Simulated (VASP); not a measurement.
OSZICAR of a VASP run on GaN:

### OSZICAR
```
       N       E                     dE             d eps       ncg     rms          rms(c)
DAV:   1    -0.140031869256E+03   -0.14003E+03   -0.15998E-05  2420   0.872E-02    0.428E-03
DAV:   2    -0.140031868473E+03    0.78317E-06   -0.93699E-06  2988   0.385E-02    0.235E-03
DAV:   3    -0.140031868452E+03    0.20635E-07   -0.32527E-06  1988   0.979E-03    0.160E-03
DAV:   4    -0.140031868506E+03   -0.54188E-07   -0.62851E-07  1508   0.671E-03
   1 F= -.14003187E+03 E0= -.14003187E+03  d E =-.174809E-14
```

**Question.** Which electronic solver shows in the log?

**Answer.** It is blocked Davidson (ALGO = Normal, or the opening steps of other solvers). The INCAR had ALGO = Normal.

**Question.** Can the final energy be trusted as converged?

**Answer.** The run converged. It stopped with EDIFF = 1E-6, NELM = 100 (PBE GGA, plane waves, VASP's PBE PAW potentials (set 64)).

The cell is a thin slab with vacuum, built from GaN (wurtzite): (110) face.
